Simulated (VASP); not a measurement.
Method: HSE06 screened hybrid, VASP's PBE PAW potentials (set 64) (plane waves; VASP).

A VASP calculation is set up with these files.

INCAR:
```
SYSTEM = BC64
PREC = Normal
ENCUT = 400
EDIFF = 1E-5
NELM = 50
ALGO = Normal
LREAL = Auto
LASPH = .TRUE.
ISMEAR = 0
SIGMA = 0.05
GGA = PE
LWAVE = .FALSE.
LCHARG = .FALSE.
NELMIN = 4
ISYM = 0
NELECT = 260.0
HFSCREEN = 0.2
AEXX = 0.25
LHFCALC = .TRUE.
PRECFOCK = Fast
ISIF = 0
```

### KPOINTS
```
Automatic mesh
0
Gamma
1 1 1
0 0 0
```

POSCAR:
```
BC64
1.0
  7.1465551590   0.0000000000   0.0000000000
  0.0000000000   7.1465551590   0.0000000000
  0.0000000000   0.0000000000   7.1465551590
C B
64 1
Cart
  3.5508921168   0.0264277309   0.0112526920
  4.4445208588   0.9382567865   0.9081860598
  5.3596932545   1.8055178245   7.1393374920
  6.2576002726   2.6981202026   0.8905217622
  5.3419125481   0.0262641105   1.8017452302
  6.2492260621   0.9165755925   2.6771450132
  0.0016081593   0.0252394181   0.0041180109
  0.9117156820   0.8985015693   0.9137508915
  1.7980573562   1.8095683455   0.0049029735
  2.6908540242   2.7820309662   0.8428699632
  3.5689433160   3.6200318634   7.1122638512
  4.4753777895   4.4852539749   0.8774199262
  5.3564945472   5.3934212887   7.1427770647
  6.2399512214   6.2806662096   0.8957718196
  1.7407352753   6.9723273891   1.7419894786
  2.7007989816   0.2382556343   2.6536694092
  3.6598463849   2.0211766981   1.6919119086
  4.5091325810   2.7814226336   2.6615418093
  5.3869919339   3.6198015242   1.7838431010
  6.2511827789   4.4861345385   2.6769227725
  3.6117466026   6.9718295265   3.6133532461
  4.4396363728   0.8979921285   4.4416916470
  5.3475641797   1.8088571696   3.5545466235
  6.2410437582   2.6978326374   4.4623579151
  5.3490917266   0.0252858578   5.3516041159
  6.2488939960   0.9162992823   6.2507579891
  7.1431281042   3.5914312875   7.1444306740
  0.8774407484   4.4931621549   0.8781600427
  1.7840936742   5.3533735665   7.1064575232
  2.6620448696   6.2071993209   0.8407872869
  0.0035719355   1.8088062840   1.7988180477
  0.8432073892   2.7777017196   2.6915031901
  1.7724563996   3.6300599925   1.7726083018
  2.6766591054   4.4795732054   2.6763074620
  3.5823259380   5.3478047306   1.7705553266
  4.5123736389   6.2067499727   2.6908968363
  0.0085691406   0.0251027481   3.5536514432
  0.9040187206   0.9363072720   4.4487439791
  1.6910425759   2.0106600948   3.6610218660
  2.6610387525   2.7773815053   4.5090315759
  3.5800071332   3.6295360078   3.5802057781
  4.4745330981   4.4929114366   4.4752980146
  5.3929254735   5.3530916506   3.5689070337
  6.2587170826   6.2789210923   4.4588494575
  1.7989379376   0.0248556795   5.3443929566
  2.6753304357   0.9166037313   6.2502576195
  3.5536362832   1.8083380195   5.3490259089
  4.4618198296   2.6979306381   6.2415196766
  5.3547443523   3.5912144532   5.3560501308
  6.2490534443   4.4924523333   6.2501828337
  7.1083523379   5.3563043966   1.7861009429
  0.8387991839   6.2084712534   2.6660911441
  7.1137150064   3.6182036174   3.5690201786
  0.8773285839   4.4842617165   4.4754660066
  1.7695406051   5.3487971277   3.5835150126
  2.6868325975   6.2081785105   4.5146223625
  7.1388910460   1.8042501057   5.3605007173
  0.8902053449   2.6981345544   6.2580878613
  1.7837616052   3.6181684542   5.3854396064
  2.6762054163   4.4861369347   6.2481014359
  3.5667852886   5.3560924198   5.3911597999
  4.4570070756   6.2807351045   6.2595788464
  7.1420825732   5.3919082943   5.3571316962
  0.8939402776   6.2786987543   6.2406539436
  2.6758542446   1.5760986391   2.6760288571
```

POTCAR, in this order: C B (PBE.64 set). Program: vasp_gam. Read from the step before: WAVECAR.

Output of the run:

File OSZICAR:
```
       N       E                     dE             d eps       ncg     rms          rms(c)
DAV:   1    -0.655490575691E+03   -0.65549E+03   -0.84304E+00   326   0.805E+00    0.403E+00
DAV:   2    -0.655512151104E+03   -0.21575E-01   -0.14052E-01   364   0.987E-01    0.244E+00
DAV:   3    -0.655493855238E+03    0.18296E-01   -0.25678E-02   356   0.457E-01    0.132E+00
DAV:   4    -0.655489524358E+03    0.43309E-02   -0.63868E-03   364   0.208E-01    0.710E-01
DAV:   5    -0.655488087067E+03    0.14373E-02   -0.10075E-03   361   0.909E-02    0.388E-01
DAV:   6    -0.655487681583E+03    0.40548E-03   -0.39380E-04   353   0.553E-02    0.204E-01
DAV:   7    -0.655487569564E+03    0.11202E-03   -0.79930E-05   353   0.254E-02    0.110E-01
DAV:   8    -0.655487534378E+03    0.35186E-04   -0.16621E-05   212   0.135E-02    0.617E-02
DAV:   9    -0.655487524616E+03    0.97623E-05   -0.82804E-06   201   0.955E-03
   1 F= -.65548752E+03 E0= -.65548752E+03  d E =-.217955E-16
```

**OUTCAR**
```
------------------------ aborting loop because EDIFF is reached ----------------------------------------
  volume of cell :      365.00
      direct lattice vectors                 reciprocal lattice vectors
     7.146555159  0.000000000  0.000000000     0.139927556  0.000000000  0.000000000
     0.000000000  7.146555159  0.000000000     0.000000000  0.139927556  0.000000000
     0.000000000  0.000000000  7.146555159     0.000000000  0.000000000  0.139927556
 POSITION                                       TOTAL-FORCE (eV/Angst)
 -----------------------------------------------------------------------------------
      3.55089      0.02643      0.01125         0.017037     -0.005963     -0.037779
      4.44452      0.93826      0.90819         0.022054      0.068778     -0.024358
      5.35969      1.80552      7.13934        -0.021830     -0.047351      0.025501
      6.25760      2.69812      0.89052        -0.002225      0.009120      0.016535
      5.34191      0.02626      1.80175         0.024391     -0.001592     -0.011549
      6.24923      0.91658      2.67715        -0.006281     -0.021021     -0.001373
      0.00161      0.02524      0.00412        -0.003257     -0.010571     -0.022962
      0.91172      0.89850      0.91375         0.029031     -0.024048      0.012491
      1.79806      1.80957      0.00490        -0.000117      0.022685      0.016661
      2.69085      2.78203      0.84287         0.048751     -0.032282     -0.001367
      3.56894      3.62003      7.11226        -0.036949      0.015767     -0.033919
      4.47538      4.48525      0.87742        -0.007198     -0.006782      0.008489
      5.35649      5.39342      7.14278        -0.009938     -0.024913      0.013615
      6.23995      6.28067      0.89577         0.012699     -0.000913      0.006722
      1.74074      6.97233      1.74199         0.098071     -0.086935      0.104801
      2.70080      0.23826      2.65367        -0.045609      0.226726      0.018573
      3.65985      2.02118      1.69191        -0.032064      0.180190      0.038805
      4.50913      2.78142      2.66154         0.012651     -0.029229     -0.039842
      5.38699      3.61980      1.78384         0.028809      0.019856      0.038684
      6.25118      4.48613      2.67692        -0.004132     -0.019751     -0.006327
      3.61175      6.97183      3.61335        -0.098627     -0.087616     -0.099269
      4.43964      0.89799      4.44169        -0.020584     -0.024291     -0.032456
      5.34756      1.80886      3.55455        -0.011487      0.033060      0.000763
      6.24104      2.69783      4.46236        -0.004111      0.011359     -0.007412
      5.34909      0.02529      5.35160         0.021710     -0.014781      0.006274
      6.24889      0.91630      6.25076         0.005105      0.007086     -0.005190
      7.14313      3.59143      7.14443        -0.006833     -0.020494     -0.013053
      0.87744      4.49316      0.87816         0.017204      0.022577      0.012141
      1.78409      5.35337      7.10646         0.037508      0.015110      0.023392
      2.66204      6.20720      0.84079        -0.090593     -0.053514      0.009074
      0.00357      1.80881      1.79882         0.013826      0.028513      0.003918
      0.84321      2.77770      2.69150        -0.002586     -0.023753      0.047424
      1.77246      3.63006      1.77261        -0.016830     -0.029869     -0.010128
      2.67666      4.47957      2.67631        -0.011237      0.080431      0.003742
      3.58233      5.34780      1.77056        -0.008841      0.020823      0.007666
      4.51237      6.20675      2.69090        -0.010147     -0.045479      0.095553
      0.00857      0.02510      3.55365        -0.031684      0.005900      0.014304
      0.90402      0.93631      4.44874        -0.006983      0.052649      0.002195
      1.69104      2.01066      3.66102         0.033936      0.194845     -0.028743
      2.66104      2.77738      4.50903        -0.045771     -0.024176      0.006748
      3.58001      3.62954      3.58021         0.010698     -0.022116      0.014713
      4.47453      4.49291      4.47530        -0.009209      0.020902     -0.014571
      5.39293      5.35309      3.56891        -0.021260      0.015861     -0.042685
      6.25872      6.27892      4.45885        -0.020603      0.001513     -0.002287
      1.79894      0.02486      5.34439        -0.010325      0.012519      0.029100
      2.67533      0.91660      6.25026         0.005010     -0.021538      0.003409
      3.55364      1.80834      5.34903         0.003089      0.032799     -0.011684
      4.46182      2.69793      6.24152        -0.010816      0.012929      0.001904
      5.35474      3.59121      5.35605         0.011821     -0.021284      0.009569
      6.24905      4.49245      6.25018        -0.000356     -0.010287     -0.002197
      7.10835      5.35630      1.78610         0.014318      0.005799      0.029823
      0.83880      6.20847      2.66609         0.024780     -0.035465     -0.092169
      7.11372      3.61820      3.56902        -0.035171      0.015380     -0.031562
      0.87733      4.48426      4.47547         0.002815     -0.004622     -0.003379
      1.76954      5.34880      3.58352         0.004461      0.036553     -0.010934
      2.68683      6.20818      4.51462         0.094863     -0.037034     -0.033506
      7.13889      1.80425      5.36050         0.015145     -0.030951     -0.021439
      0.89021      2.69813      6.25809         0.008297      0.007691      0.004168
      1.78376      3.61817      5.38544         0.034638      0.016163      0.036633
      2.67621      4.48614      6.24810        -0.003380     -0.016911      0.007066
      3.56679      5.35609      5.39116        -0.030480      0.003751     -0.016304
      4.45701      6.28074      6.25958        -0.003626     -0.002519     -0.012746
      7.14208      5.39191      5.35713         0.006632     -0.017387     -0.004691
      0.89394      6.27870      6.24065         0.002728      0.009385      0.024797
      2.67585      1.57610      2.67603         0.019063     -0.351284     -0.019373
 -----------------------------------------------------------------------------------
    total drift:                                0.021562     -0.086723      0.029514
  FREE ENERGIE OF THE ION-ELECTRON SYSTEM (eV)
  ---------------------------------------------------
  free  energy   TOTEN  =      -655.4875246161 eV

  energy  without entropy=     -655.4875246161  energy(sigma->0) =     -655.48752462

  exchange ACFDT corr.  =         0.00000000  see jH, gK, PRB 81, 115126
```
(Selected blocks of OUTCAR.)

This is a single-point run: the electronic loop converged, but the atoms were held fixed and forces of up to 0.35 eV/Å remain.  The cell is charged, with a uniform compensating background. The supercell is sampled at Γ alone, which is coarse: total energies, pressure and levels can be off, energies of defects by several tenths of an eV.

The cell is a supercell with a defect, built from C (diamond): B_i, charge -1. The cell's shape comes from a PBE relaxation. The run is not spin-polarised, so no state with unpaired spins was tried.
